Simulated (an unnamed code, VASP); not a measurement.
## BiN in VASP and in the unnamed code

INCAR

```
ALGO = Normal
EDIFF = 1E-6
ENCUT = 520
GGA = PE
ISIF = 2
ISMEAR = 0
LASPH = T
LCHARG = T
LELF = T
LREAL = F
LVHAR = T
LWAVE = F
NBANDS = 17
NELM = 100
PREC = Accurate
SIGMA = 0.05
```

The input KPOINTS:

```
k-points
0
Gamma
  12 12 10
```

POSCAR

```
BiN
1.0
    3.4893699739      0.0000000000      0.0000000000
   -1.7446849870      3.0218830406      0.0000000000
    0.0000000000      0.0000000000      3.2651770091
Bi N
1 1
Direct
    0.0000000000      0.0000000000      0.0000000000
    0.6895934416      0.3333333333      0.5000000000
```

Input for the unnamed code:

```yaml
crystal:
  lattice:
    - [3.4893699739, 0.0, 0.0]
    - [-1.744684987, 3.0218830406, 0.0]
    - [0.0, 0.0, 3.2651770091]
  atoms:
    - { symbol: Bi, position: [0.0, 0.0, 0.0] }
    - { symbol: "N", position: [0.6895934416, 0.3333333333, 0.5] }
basis:
  ecutwfc: 420
  ecutrho_ratio: 4
kpoints:
  mp_grid: { grid: [12, 12, 10] }
hamiltonian:
  xc: pbe
scf:
  occupations: { method: gaussian, width: 0.05 }
output:
  forces: true
  stress: true
  eigenvalues: true
```

Alike in both runs: task single point; functional PBE; k mesh 12 × 12 × 10; occupations gaussian, width 0.05 eV; no spin polarisation.

|  | VASP | unnamed code |
| --- | --- | --- |
| version | VASP 6.6.1 | unnamed code |
| potentials or method | VASP PAW PBE potentials, release 64 (Bi_d, N) | scalar-relativistic, plane waves, PAW |
| plane-wave cutoff (eV) | 520 | 420 |
| valence electrons in the cell | 20 | 20 |

```tsv
	VASP	unnamed code	unnamed code less VASP
gap on the k mesh at the Fermi level (eV)	none	none	-
pressure (GPa)	0.1	0.1	+0.02
largest component of the traceless stress (GPa)	0.85	0.87	+0.019
rms of the force components (eV/Å)	0.086	0.084	-0.0020
```

Atom by atom the forces differ by 0.002 eV/Å (rms over components). A gap of «none» marks a metal or a gap that the smearing closes.

Caveats: spin-orbit coupling is left out, which moves the levels of the heavy elements.

How long it took:

- unnamed code: 11 s of wall time on 2 threads of an Arm Neoverse V1, started by `dft run input.yaml --threads 2 --pin off --max-ram 2662MiB --backend cpu --events-out ev --progress --plain --runs-dir out`.

Each time is that of a single run on a host shared with other jobs, which can slow it. A time includes anything else that the run computed. The unnamed code was a development build.
